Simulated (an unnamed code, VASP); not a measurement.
# HfGe in two plane-wave programs, part 2 of 2

Wanted: the spread between two codes on one cell, functional and k mesh. The cell is invented: As first built, before any earlier steps moved the atoms (in the runner's words): it takes the Zr structure with all of its atoms replaced by other elements, volume scaled by an estimate. It may not be a known or stable phase. The cell is taken from a series of VASP runs on this material, whose earlier steps may have relaxed, scaled or displaced it; both programs get it as it stands.

VASP 6.6.1 and the unnamed code.

So far: The starting structure; VASP: band structure, PBE; the unnamed code: band structure, PBE; Side by side.

### Step 5. VASP: electric field gradients, PBE

Level of this step: PBE; plane waves and PAW (Hf_pv, Ge_d); invented cell (VASP).

Field gradients test the density near the nuclei, where the PAW reconstruction matters most.

The input, INCAR:

```
SYSTEM = HfGe
PREC = Accurate
ENCUT = 410
EDIFF = 1E-07
NELM = 100
ISMEAR = 0
SIGMA = 0.05
LREAL = .FALSE.
ALGO = Normal
GGA = PE
NBANDS = 18
LORBIT = 11
LWAVE = .FALSE.
LCHARG = .FALSE.
LEFG = .TRUE.
LASPH = .TRUE.
```

The input, POSCAR:

```
HfGe
1.0
    1.9695974400     -2.4874511500      0.0000000000
    1.9695974400      2.4874511500      0.0000000000
    0.0000000000      0.0000000000      3.8373207900
Hf Ge
1 1
Direct
    0.5000000000      0.5000000000      0.0000000000
    0.0000000000      0.0000000000      0.5000000000
```

The input, KPOINTS:

```
Automatic mesh
0
Gamma
7 7 6
0 0 0
```

Potentials, in the order of the species: Hf_pv and Ge_d (PBE family, release 64).

Command:

```sh
mpirun -np 1 vasp_std
```

Numbers of over 12 decimals in the logs are rounded to 6 here.

Log:

```text
[... set-up lines as in an earlier step ...]
 entering main loop
       N       E                     dE             d eps       ncg     rms          rms(c)
DAV:   1     0.122594543211E+03    0.12259E+03   -0.11593E+04  2506   0.260E+03
DAV:   2    -0.377426401668E+01   -0.12637E+03   -0.12340E+03  2416   0.450E+02
DAV:   3    -0.157285249142E+02   -0.11954E+02   -0.11846E+02  2768   0.952E+01
DAV:   4    -0.159896562123E+02   -0.26113E+00   -0.26067E+00  2718   0.145E+01
[...]
DAV:  12    -0.153662582117E+02    0.21467E-06   -0.83582E-07  2570   0.661E-03    0.209E-02
DAV:  13    -0.153662579577E+02    0.25399E-06   -0.39420E-07  2412   0.558E-03    0.777E-04
DAV:  14    -0.153662579561E+02    0.16230E-08   -0.25610E-08  1250   0.149E-03
ion   1
     0.0000000     0.0000000     0.0000000    -0.4942742     0.0000000     1.9707066
     0.0000654     0.0000000     0.0000000    -0.4942742     0.0000000     1.9707066
     0.0000901     0.0000000     0.0000000    -0.4942742     0.0000000     1.9707066
     0.0001241     0.0000000     0.0000000    -0.4942742     0.0000000     1.9707066
[...]
0.0000000     0.0000000     0.0000000     8.8739828     0.0000000    61.9239819
     0.0000654     0.0000000     0.0000000     8.8312196     0.0000000    61.8675586
     0.0000901     0.0000000     0.0000000     8.8094392     0.0000000    61.8397468
     0.0001241     0.0000000     0.0000000     8.7753574     0.0000000    61.7967781
     0.0001709     0.0000000     0.0000000     8.7222507     0.0000000    61.7306669

ion   2
     0.0000000     0.0000000     0.0000000     0.2464961     0.0000000     0.3688904
     0.0000487     0.0000000     0.0000000     0.2464961     0.0000000     0.3688904
     0.0000636     0.0000000     0.0000000     0.2464961     0.0000000     0.3688904
     0.0000831     0.0000000     0.0000000     0.2464962     0.0000000     0.3688905
     0.0001085     0.0000000     0.0000000     0.2464962     0.0000000     0.3688906

     0.0000000     0.0000000     0.0000000    77.4840483     0.0000000   107.8319813
     0.0000487     0.0000000     0.0000000    77.4811987     0.0000000   107.8280527
     0.0000636     0.0000000     0.0000000    77.4798685     0.0000000   107.8262218
     0.0000831     0.0000000     0.0000000    77.4778647     0.0000000   107.8234652
     0.0001085     0.0000000     0.0000000    77.4748627     0.0000000   107.8193372

   1 F= -.15366258E+02 E0= -.15365955E+02  d E =-.606685E-03
```

From OUTCAR (step 5):

```text
  Total        0.0053510      0.0067266     -0.0016946      0.0000000      0.0000000      0.0000000
  in kB        0.2280093      0.2866245     -0.0722105      0.0000000      0.0000000      0.0000000
  external PRESSURE =       0.1474744 kB  Pullay stress =       0.0000000 kB

 POSITION                                       TOTAL-FORCE (eV/Angst)
 -----------------------------------------------------------------------------------
      1.96960      0.00000      0.00000         0.000000      0.000000      0.000000
      0.00000      0.00000      1.91866        -0.000000     -0.000000      0.000000
 -----------------------------------------------------------------------------------
    total drift:                               -0.000000     -0.000000     -0.000000

  FREE ENERGIE OF THE ION-ELECTRON SYSTEM (eV)
  ---------------------------------------------------
  free  energy   TOTEN  =       -15.3662579561 eV

  energy  without entropy=      -15.3656512706  energy(sigma->0) =      -15.36595461

[... 1 part as in an earlier step ...]

[... 2 further parts left out ...]
[key lines of the parts left out:]
E-fermi :   6.4928
```

The run ends at a pressure of 0.01 GPa.

### Step 6. The unnamed code: electric field gradients, PBE

The same cell, functional, mesh and smearing now go to the unnamed code, which takes its cutoff from its data sets.

The cell is taken from a series of VASP runs on this material, whose earlier steps may have relaxed, scaled or displaced it; both programs get it as it stands.

The input, input.yaml:

```yaml
crystal:
  lattice:
    - [1.96959744, -2.48745115, 0.0]
    - [1.96959744, 2.48745115, 0.0]
    - [0.0, 0.0, 3.83732079]
  atoms:
    - { symbol: Hf, position: [0.5, 0.5, 0.0] }
    - { symbol: Ge, position: [0.0, 0.0, 0.5] }
hamiltonian:
  xc: pbe
  pseudopotentials: { kind: paw }
kpoints:
  mp_grid: { grid: [7, 7, 6] }
scf:
  occupations: { method: gaussian, width: 0.05 }
  n_extra_bands: 4
output:
  forces: true
  stress: true
  eigenvalues: true
  efg: {}
  write_density: true
  write_potential: true
  elf: true
  volumetric_format: npy
```

Command:

```sh
dft run input.yaml --threads 2 --pin off --max-ram 4608MiB --backend cpu --events-out ev --progress --plain --runs-dir out
```

Log:

```text
[...]
Hf: output.efg is read without spin–orbit coupling, which moves field gradients at and beside such atoms by some per cent and up to a factor of two; PAW files take it under magnetization.noncollinear and magnetization.spin_orbit
[...]
Crystal: 2 atoms, lattice volume = 37.600 Å³
[...]
--- Band table (eV; the first three rows and the last of 64) ---
  k-point 0: bands = [... 16 lower, 6.0435, 15.4130, 16.6623, 17.1346, 20.3670, 20.7678, 20.7732, 21.5162]
  k-point 1: bands = [... 16 lower, 6.3699, 14.0289, 16.7451, 17.9604, 18.7658, 20.6247, 20.8653, 22.5563]
  k-point 2: bands = [... 16 lower, 7.2243, 12.0138, 16.9233, 17.6466, 19.1017, 19.9861, 21.0548, 23.6526]
  k-point 63: bands = [... 16 lower, 10.9573, 13.3583, 13.8076, 14.3165, 19.3793, 21.2020, 21.3096, 22.3250]
[key lines of the parts left out:]
SCF converged after 6 iterations
Free energy (F): -20017.260078 eV
Fermi energy:    17.581311 eV
P = ⅓ Tr σ = 0.5992 GPa (5.992 kbar)
```

Elapsed: 3.3 s, on 2 threads of Arm Neoverse V2, shared host; peak memory 0.43 GiB.

The run ends at a pressure of 0.60 GPa.

### Step 7. Side by side

What differs besides the data sets and the points named for the pairs above, as far as they apply: the unnamed code adds the response of the frozen cores to the gradients, VASP leaves it out. Total energies have different zeros and are not compared.

Both answers:

```tsv
quantity	unnamed code	VASP	difference
pressure (GPa)	0.60	0.01	+0.58
Vzz at Hf1 (V/Å²)	-74.0	72.3	-146.4
Vzz at Ge2 (V/Å²)	170.3	164.8	+5.5
```

### Step 8. Summary of results

```json
{"r.m.s. difference of levels near the Fermi level (band structure, PBE)": "8.4 meV", "difference in pressure (band structure, PBE)": "0.57 GPa", "difference in Vzz at Hf1 (electric field gradients, PBE)": "-146 V/Å²", "difference in pressure (electric field gradients, PBE)": "0.58 GPa"}
```

In words: The difference in pressure is 0.58 GPa (electric field gradients, PBE), within the 1 GPa picked in this series as the mark of a large difference. How closely two codes agree says nothing of how well the functional describes the real material.

[Lines on the potential files, build, host, timing and source positions are cut from VASP's logs without a mark.]

[Logs are printed without paths, hosts, clocks, repeated set-up lines and the standing remarks that a program may print on its own settings, such as how far it seeks lower states.]

[Hosts, paths, dates, database ids (printed as entryN), source tags and the programs' standing remarks are cut or masked in the printed files.]
